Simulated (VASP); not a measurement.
Given:

```
CELL_PARAMETERS angstrom
      0.00000     3.02084     3.02084
      3.02084     0.00000     3.02084
     12.24529    12.24529    -0.16194
ATOMIC_POSITIONS crystal
  Hg 0.02838 0.02838 0.97872
  Hg 0.98751 0.98751 0.25937
  Te 0.24467 0.24467 0.06650
  Te 0.20533 0.20533 0.34601
  Te 0.24710 0.24710 0.56467
  Te 0.28766 0.28766 0.78426
  Be 0.98027 0.98027 0.51479
  Be 0.01908 0.01908 0.73569
```

Method: PBEsol GGA, VASP's PBE PAW potentials (set 64) (plane waves; VASP). Run with 400 eV cut-off, 7×7×2 Γ-centred mesh, tetrahedra with Blöchl corrections, potentials Hg Te Be.

Unless said otherwise, spin-orbit coupling is left out, though it shifts the bands of the heavy elements here.

Tabulate the total density of states (states/eV per cell) against energy (eV; zero at the valence-band maximum or, without a gap, the Fermi level).

```
E (eV) | DOS (states/eV)
    -9.94 |  0.00
    -9.74 |  0.00
    -9.64 |  0.00
    -9.44 |  0.00
    -9.24 |  0.00
    -9.04 |  0.00
    -8.94 |  0.00
    -8.74 |  0.00
    -8.54 |  0.00
    -8.44 |  0.00
    -8.24 |  0.00
    -8.04 |  0.00
    -7.84 |  0.00
    -7.74 | # 1.71
    -7.54 | ############################## 38.2
    -7.34 | ################# 22.0
    -7.14 | ########################## 32.6
    -7.04 | ###################### 27.5
    -6.84 | #### 5.13
    -6.64 | ## 2.77
    -6.54 |  0.55
    -6.34 |  0.00
    -6.14 |  0.15
    -5.94 | # 1.57
    -5.84 | ### 3.40
    -5.64 | # 1.88
    -5.44 | ## 2.12
    -5.34 | ## 3.06
    -5.14 | #### 5.59
    -4.94 | #### 5.00
    -4.74 | ### 3.42
    -4.64 | ## 2.78
    -4.44 | # 1.57
    -4.24 | # 1.53
    -4.04 | ## 2.33
    -3.94 | ## 2.60
    -3.74 | ##### 6.36
    -3.54 | #### 4.49
    -3.44 | #### 5.37
    -3.24 | ### 4.00
    -3.04 | #### 5.26
    -2.84 | ##### 6.95
    -2.74 | ###### 7.13
    -2.54 | ##### 6.07
    -2.34 | #### 5.66
    -2.24 | ##### 6.22
    -2.04 | #### 5.66
    -1.84 | ##### 6.21
    -1.64 | #### 5.04
    -1.54 | ### 4.14
    -1.33 | ### 3.53
    -1.13 | ### 3.30
    -0.93 | ## 2.50
    -0.83 | ## 2.25
    -0.63 | # 1.54
    -0.43 | # 0.86
    -0.33 | # 0.70
    -0.13 | # 0.65
     0.07 |  0.00
     0.27 |  0.00
     0.37 |  0.01
     0.57 |  0.05
     0.77 |  0.17
     0.87 |  0.49
     1.07 | ## 2.43
     1.27 | ### 4.14
     1.47 | ### 3.84
     1.57 | ## 2.73
     1.77 | ### 3.67
     1.97 | #### 5.05
     2.17 | ### 4.43
     2.27 | ### 4.30
     2.47 | #### 5.31
     2.67 | ## 3.05
     2.77 | ### 3.53
     2.97 | #### 5.28
     3.17 | ### 4.28
     3.37 | # 1.23
     3.47 | # 0.75
     3.67 |  0.53
```
Only 31 bands were computed, so the upper part of the conduction band is incomplete, and the fall in the density at the top of the energy range is not a real feature.

Within 2 eV below the valence-band maximum the largest weight inside VASP's projection spheres is Te p.

The structure was generated: Be2Hg2Te4 was put into an ordered model structure (R3m), which need not be its known phase. It was relaxed first.
